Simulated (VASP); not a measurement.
**ZnC2O2: single point with PBE**

The system is ZnC2O2.

```
Zn O C
1.0
     3.26564    0.00000    0.00000
    -1.63282    2.82813    0.00000
     0.00000    0.00000    4.81053
Zn O C
1 2 2
Direct
  0.00000 0.00000 0.00000
  0.33330 0.66670 0.21530
  0.66670 0.33330 0.78470
  0.33330 0.66670 0.45370
  0.66670 0.33330 0.54630
```

The cell was built by a generator and needn't be a form met in nature.

```
Program                : VASP 6.6.1
Task                   : single point
Functional             : PBE
Potentials or basis    : VASP PAW PBE potentials, release 64 (Zn, O, C)
Cutoff                 : 520 eV
k mesh                 : 6 × 6 × 4
Occupations            : fermi-dirac, width 0.1 eV
Spin                   : no spin polarisation
Dipole correction      : no
Further INCAR settings : ALGO = Normal; EDIFF = 1e-06; NBANDS = 24
```

| Property | Result |
| --- | --- |
| Pressure | 47.3 GPa |
| Largest force | 16.669 eV/Å |
| Band gap on the k mesh | none (metal or under the smearing width) |

Forces on the atoms (eV/Å):
```
Zn    0.000   0.000   0.000
O     0.001  -0.001 -16.669
O    -0.001   0.001  16.669
C    -0.001   0.000  11.551
C     0.001   0.000 -11.551
```

Stress tensor (GPa, compression positive):
```
 -8.48  -0.01   0.00
 -0.01  -8.48   0.00
  0.00   0.00 158.77
```

Levels at points of the mesh, in eV from the Fermi level:
```tsv
k point	band 14	band 15	band 16	band 17	band 18	band 19
(0.00, 0.00, 0.00)	-7.09	-1.37	0.32	0.32	1.67	4.30
(0.50, 0.00, 0.00)	-5.46	-4.20	-1.24	0.79	2.23	5.00
(0.50, 0.50, 0.00)	-5.46	-4.20	-1.24	0.79	2.23	5.00
(0.00, 0.00, 0.50)	-6.06	-1.28	0.03	0.03	1.35	4.03
(0.50, 0.00, 0.50)	-6.54	-4.17	-0.12	0.59	2.17	6.03
(0.50, 0.50, 0.50)	-6.54	-4.17	-0.12	0.59	2.17	6.04
```

Wall time 18 s on 1 thread of AMD EPYC 9R45 96-Core Processor (Zen 5), on a shared host, peak memory 0.15 GiB.

Caveat: the k mesh is coarse (spacing up to 0.37 Å⁻¹), so the values aren't converged; the pressure on the cell as given is tens of GPa; the standard files for N, O and F lose accuracy on very short bonds; forces of over 1 eV/Å show positions far from the minimum, so gaps and moduli don't describe the material at rest.
